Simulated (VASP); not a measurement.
A VASP calculation is set up with these files.

**INCAR**
```
SYSTEM = Tc
PREC = Accurate
ENCUT = 400
EDIFF = 1E-6
NELM = 100
ALGO = Normal
LREAL = .FALSE.
LASPH = .TRUE.
ISMEAR = -1
SIGMA = 0.8
GGA = PE
LMAXMIX = 4
LWAVE = .FALSE.
LCHARG = .FALSE.
ISIF = 2
```

KPOINTS:
```
Automatic mesh
0
Gamma
12 12 6
0 0 0
```

### POSCAR
```
Tc
1
    1.3700000000    -2.3729100000     0.0000000000
    1.3700000000     2.3729100000     0.0000000000
    0.0000000000     0.0000000000     4.3900000000
Tc
2
Direct
  0.3333330000   0.6666670000   0.2500000000
  0.6666670000   0.3333330000   0.7500000000
```

POTCAR, in this order: Tc_pv (PBE.64 set). Program: vasp_std.

**Question.** Does this input run properly? What does VASP do?

**Answer.** There is a fault: SIGMA is far too large. The run ends without an error. Against the sound run, the energy per atom (σ→0) decreases by 0.008 eV/atom; the pressure rises by 16.75 GPa.

**standard output**
```
 POSCAR found type information on POSCAR Tc
 POSCAR found :  1 types and       2 ions
 Reading from existing POTCAR
 Reading from existing POTCAR
 LDA part: xc-table for (Slater+PW92), standard interpolation
 POSCAR, INCAR and KPOINTS ok, starting setup
 WAVECAR not read
 entering main loop
       N       E                     dE             d eps       ncg     rms          rms(c)
DAV:   1     0.271559167918E+03    0.27156E+03   -0.14691E+04  2624   0.132E+03
DAV:   2    -0.173686858894E+02   -0.28893E+03   -0.28557E+03  2889   0.413E+02
DAV:   3    -0.241282142193E+02   -0.67595E+01   -0.66061E+01  3117   0.736E+01
DAV:   4    -0.241917416954E+02   -0.63527E-01   -0.61450E-01  2805   0.679E+00
DAV:   5    -0.241931625689E+02   -0.14209E-02   -0.12580E-02  2981   0.643E-01    0.231E+01
DAV:   6    -0.230851787541E+02    0.11080E+01   -0.26137E+00  2734   0.161E+01    0.773E+00
DAV:   7    -0.229509257354E+02    0.13425E+00   -0.49710E-01  2941   0.636E+00    0.111E+00
DAV:   8    -0.229413561635E+02    0.95696E-02   -0.13585E-02  2650   0.130E+00    0.776E-02
DAV:   9    -0.229413624044E+02   -0.62410E-05   -0.23105E-04  2896   0.148E-01    0.169E-02
DAV:  10    -0.229413605128E+02    0.18916E-05   -0.98777E-06  2713   0.325E-02    0.368E-03
DAV:  11    -0.229413604507E+02    0.62160E-07   -0.27530E-07  1356   0.502E-03

 -----------------------------------------------------------------------------
|                                                                             |
|           W    W    AA    RRRRR   N    N  II  N    N   GGGG   !!!           |
|           W    W   A  A   R    R  NN   N  II  NN   N  G    G  !!!           |
|           W    W  A    A  R    R  N N  N  II  N N  N  G       !!!           |
|           W WW W  AAAAAA  RRRRR   N  N N  II  N  N N  G  GGG   !            |
|           WW  WW  A    A  R   R   N   NN  II  N   NN  G    G                |
|           W    W  A    A  R    R  N    N  II  N    N   GGGG   !!!           |
|                                                                             |
|     Your highest band is occupied at some k-points! Unless you are          |
|     performing a calculation for an insulator or semiconductor, without     |
|     unoccupied bands, you have included TOO FEW BANDS!! Please increase     |
|     the parameter NBANDS in file INCAR to ensure that the highest band      |
|     is unoccupied at all k-points. It is always recommended to include      |
|     a few unoccupied bands to accelerate the convergence of                 |
|     molecular-dynamics runs (even for insulators or semiconductors),        |
|     since the presence of unoccupied bands improves wavefunction            |
|     prediction and helps to suppress 'band-crossings'.                      |
|                                                                             |
 -----------------------------------------------------------------------------

   1 F= -.22941360E+02 E0= -.20710851E+02  d E =-.446102E+01
```

OUTCAR:
```
------------------------ aborting loop because EDIFF is reached ----------------------------------------
  FORCE on cell =-STRESS in cart. coord.  units (eV):
  Direction    XX          YY          ZZ          XY          YZ          ZX
  --------------------------------------------------------------------------------------
  Total        3.2913687      3.2913698      3.2493789      0.0000000      0.0000000     -0.0000000
  in kB      184.7526868    184.7527481    182.3956977      0.0000000      0.0000000     -0.0000000
  external PRESSURE =     183.9670442 kB  Pullay stress =       0.0000000 kB
  volume of cell :       28.54
      direct lattice vectors                 reciprocal lattice vectors
     1.370000000 -2.372910000  0.000000000     0.364963504 -0.210711742  0.000000000
     1.370000000  2.372910000  0.000000000     0.364963504  0.210711742  0.000000000
     0.000000000  0.000000000  4.390000000     0.000000000  0.000000000  0.227790433
 POSITION                                       TOTAL-FORCE (eV/Angst)
 -----------------------------------------------------------------------------------
      1.37000      0.79097      1.09750         0.000000      0.000000      0.000000
      1.37000     -0.79097      3.29250        -0.000000     -0.000000      0.000000
 -----------------------------------------------------------------------------------
    total drift:                               -0.000026      0.000619     -0.000038
  FREE ENERGIE OF THE ION-ELECTRON SYSTEM (eV)
  ---------------------------------------------------
  free  energy   TOTEN  =       -22.9413604507 eV

  energy  without entropy=      -18.4803416221  energy(sigma->0) =      -20.71085104
```
(Selected blocks of OUTCAR.)

To mend it, set ISMEAR = 1, set SIGMA = 0.1.

The mended run (PBE GGA, plane waves, VASP's PBE PAW potentials (set 64)) converges, and its OSZICAR ends with
```
   1 F= -.20695394E+02 E0= -.20695230E+02  d E =-.493229E-03
```

The compound is Tc in the hcp structure. The cell was not relaxed at this level. The warning about the highest band comes from the wide smearing, which puts electrons into it: the mended run has the same 17 bands and gives no such warning.
